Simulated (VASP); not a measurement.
A convergence study with VASP on CuZn (CsCl type): a few settings are varied, all else stays as given below, so the limit is that of these other settings. The cell's lengths are 1 % over those of the tabulated start and one atom is moved, so it is off equilibrium.

```yaml
crystal:
  lattice:
    - [2.97950, 0.00000, 0.00000]
    - [0.00000, 2.97950, 0.00000]
    - [0.00000, 0.00000, 2.97950]
  atoms:
    - { symbol: Zn, position: [0.50000, 0.50000, 0.50000] }
    - { symbol: Cu, position: [0.02034, 0.00000, 0.00000] }
```

Level of theory: PBE GGA, VASP's PBE PAW potentials (set 64) (plane waves; VASP). The last row used: ADDGRID = .TRUE., 500 eV cut-off, 14×14×14 Γ-centred mesh, first-order Methfessel-Paxton smearing of 0.10 eV, potentials Zn Cu.

```csv
setting,E (eV/atom),pressure (GPa),largest force (eV/Å),plane waves
"ADDGRID = unset, ENCUT = 200, PREC = Low",-1.3007,-190.74,0.108,178
"ADDGRID = unset, ENCUT = 200, PREC = Normal",-1.3052,-190.67,0.151,178
"ADDGRID = .TRUE., ENCUT = 200, PREC = Normal",-1.3024,-190.79,0.146,178
"ADDGRID = .TRUE., ENCUT = 200, PREC = Accurate",-1.3014,-190.95,0.147,178
"ADDGRID = unset, ENCUT = 300, PREC = Low",-2.5048,-2.49,0.231,322
"ADDGRID = unset, ENCUT = 300, PREC = Normal",-2.5038,[?],0.254,322
"ADDGRID = .TRUE., ENCUT = 300, PREC = Normal",-2.5039,-2.56,0.254,322
"ADDGRID = .TRUE., ENCUT = 300, PREC = Accurate",-2.5040,-2.56,0.253,322
"ADDGRID = unset, ENCUT = 400, PREC = Low",-2.5049,-1.74,0.232,500
"ADDGRID = unset, ENCUT = 400, PREC = Normal",-2.5042,-1.83,0.252,500
"ADDGRID = .TRUE., ENCUT = 400, PREC = Normal",-2.5041,-1.82,0.255,500
"ADDGRID = .TRUE., ENCUT = 400, PREC = Accurate",-2.5041,-1.81,0.254,500
"ADDGRID = unset, ENCUT = 500, PREC = Low",[?],[?],[?],691
"ADDGRID = unset, ENCUT = 500, PREC = Normal",-2.5039,-1.21,0.253,691
"ADDGRID = .TRUE., ENCUT = 500, PREC = Normal",-2.5038,-1.20,0.255,691
"ADDGRID = .TRUE., ENCUT = 500, PREC = Accurate",-2.5038,-1.19,0.255,691
```

**Question.** What belongs in the gaps?

**Answer.** 
- ADDGRID = unset, ENCUT = 300, PREC = Normal, pressure (GPa): -2.61
- ADDGRID = unset, ENCUT = 500, PREC = Low, E (eV/atom): -2.5046
- ADDGRID = unset, ENCUT = 500, PREC = Low, pressure (GPa): -1.12
- ADDGRID = unset, ENCUT = 500, PREC = Low, largest force (eV/Å): 0.233

Left out are rungs that failed or repeat a setting and relaxations that didn't move; long series are thinned to 24 rows.

The compound is CuZn in the CsCl type structure. The cell was not relaxed at this level, it is distorted from the ideal structure. The electron count is odd and the run is not spin-polarised, which forces a metal.
